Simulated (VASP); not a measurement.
Computed with PBEsol GGA, VASP's PBE PAW potentials (set 64) (plane waves; VASP).

VASP input:

### POSCAR
```
Sb
1.0
  3.4882755009  -1.9705517528  -0.0431965054
  3.4882755009   1.9705517528  -0.0431965054
  2.4151743174   0.0000000000   3.1968515837
Sb
2
Cartesian
  2.3469073530   0.0000000000   0.7772755083
  7.0448179662   0.0000000000   2.3331830646
```

File KPOINTS:
```
Automatic mesh
0
Gamma
11 11 11
0 0 0
```

**INCAR**
```
SYSTEM = Sb
PREC = Accurate
ENCUT = 500
EDIFF = 1E-6
NELM = 100
ALGO = Normal
LREAL = .FALSE.
LASPH = .TRUE.
ISMEAR = 1
SIGMA = 0.1
GGA = PS
LMAXMIX = 4
LWAVE = .FALSE.
LCHARG = .FALSE.
IBRION = 2
ISIF = 3
NSW = 40
EDIFFG = -0.02
PSTRESS = 300
SYMPREC = 1E-4
```

POTCAR, in this order: Sb (PBE.64 set). Program: vasp_std.

What VASP printed:

File OSZICAR:
```
       N       E                     dE             d eps       ncg     rms          rms(c)
DAV:   1     0.407822944480E+02    0.40782E+02   -0.37971E+03  2628   0.876E+02
DAV:   2    -0.651743440069E+01   -0.47300E+02   -0.46008E+02  3478   0.136E+02
DAV:   3    -0.814041480922E+01   -0.16230E+01   -0.16062E+01  3368   0.295E+01
DAV:   4    -0.815323452074E+01   -0.12820E-01   -0.12813E-01  3473   0.282E+00
DAV:   5    -0.815331627750E+01   -0.81757E-04   -0.81752E-04  3380   0.204E-01    0.456E+00
DAV:   6    -0.812694341910E+01    0.26373E-01   -0.57318E-03  2909   0.488E-01    0.284E+00
DAV:   7    -0.811348702649E+01    0.13456E-01   -0.11500E-02  2810   0.719E-01    0.519E-02
DAV:   8    -0.811333114926E+01    0.15588E-03   -0.40171E-04  2932   0.147E-01    0.129E-02
DAV:   9    -0.811332887126E+01    0.22780E-05   -0.12877E-05  3603   0.275E-02    0.817E-03
DAV:  10    -0.811332843437E+01    0.43690E-06   -0.61325E-07  1865   0.684E-03
   1 F= 0.19293862E+00 E0= 0.19297523E+00  d E =0.192939E+00
```

**OUTCAR**
```
------------------------ aborting loop because EDIFF is reached ----------------------------------------
  FORCE on cell =-STRESS in cart. coord.  units (eV):
  Direction    XX          YY          ZZ          XY          YZ          ZX
  --------------------------------------------------------------------------------------
  Total        8.2912294      8.2837520      8.2846827     -0.0000000      0.0000000      0.0023631
  in kB      299.4568793    299.1868170    299.2204299     -0.0000000      0.0000000      0.0853494
  external PRESSURE =      -0.7119579 kB  Pullay stress =     300.0000000 kB
  volume of cell :       44.36
      direct lattice vectors                 reciprocal lattice vectors
     3.488275501 -1.970551753 -0.043196505     0.142008749 -0.253736041 -0.107285520
     3.488275501  1.970551753 -0.043196505     0.142008749  0.253736041 -0.107285520
     2.415174317  0.000000000  3.196851584     0.003837702  0.000000000  0.309908438
 POSITION                                       TOTAL-FORCE (eV/Angst)
 -----------------------------------------------------------------------------------
      2.34691      0.00000      0.77728         0.010880      0.000000      0.003604
      7.04482      0.00000      2.33318        -0.010880      0.000000     -0.003604
 -----------------------------------------------------------------------------------
    total drift:                               -0.000000      0.000000     -0.000000
  FREE ENERGIE OF THE ION-ELECTRON SYSTEM (eV)
  ---------------------------------------------------
  free  energy   TOTEN  =        -8.1133284344 eV

  energy  without entropy=       -8.1132185957  energy(sigma->0) =       -8.11329182
  enthalpy is  TOTEN    =         0.1929386187 eV   P V=        8.3062670530

 reached required accuracy - stopping structural energy minimisation
```
(Selected blocks of OUTCAR.)

File OUTCAR:
```
 val. band max:       11.2999895336   @ k =  -0.3636   0.1818   0.0909

 cond. band min:      11.3153098947   @ k =   0.3636  -0.0000   0.0000


 Fermi energy:        11.3146030318

 k-point     1 :       0.0000    0.0000    0.0000
  band No.  band energies     occupation
      1      -3.8291      2.00000
      2       8.7664      2.00000
      3       8.8967      2.00000
      4       9.1612      2.00000
      5       9.1613      2.00000
      6      15.2421      0.00000
      7      15.2423      0.00000
      8      15.3399      0.00000
      9      15.4081      0.00000

 k-point     2 :       0.0909    0.0000    0.0000
  band No.  band energies     occupation
      1      -3.7079      2.00000
      2       7.2702      2.00000
      3       8.8306      2.00000
      4       9.1658      2.00000
      5      10.4068      2.00000
      6      14.6310      0.00000
      7      14.6754      0.00000
      8      14.9016      0.00000
      9      15.4394      0.00000

 k-point     3 :       0.1818    0.0000    0.0000
  band No.  band energies     occupation
      1      -3.3445      2.00000
      2       5.4416      2.00000
      3       8.8949      2.00000
      4       9.2020      2.00000
      5      11.1978      2.06983
      6      13.5032      0.00000
      7      13.5033      0.00000
      8      14.1158      0.00000
      9      15.6735      0.00000

 k-point     4 :       0.2727   -0.0000    0.0000
  band No.  band energies     occupation
      1      -2.7405      2.00000
      2       3.6455      2.00000
      3       9.0532      2.00000
      4       9.3208      2.00000
      5      11.4487     -0.06740
      6      12.3395     -0.00000
      7      12.3831     -0.00000
      8      13.2876     -0.00000
      9      16.7052      0.00000

 k-point     5 :       0.3636   -0.0000    0.0000
  band No.  band energies     occupation
      1      -1.8987      2.00000
      2       1.9713      2.00000
      3       9.3496      2.00000
...
```

Unless said otherwise, spin-orbit coupling is left out, though it shifts the bands of the heavy elements here.

The crystal is Sb, started from the A7 structure and relaxed first under an external pressure of 30 GPa. There the A7 distortion has all but vanished: each atom has six equally near neighbours at 2.81 Å, in a rhombohedral cell close to simple cubic. The cell is hypothetical, since real antimony takes other structures at this pressure.
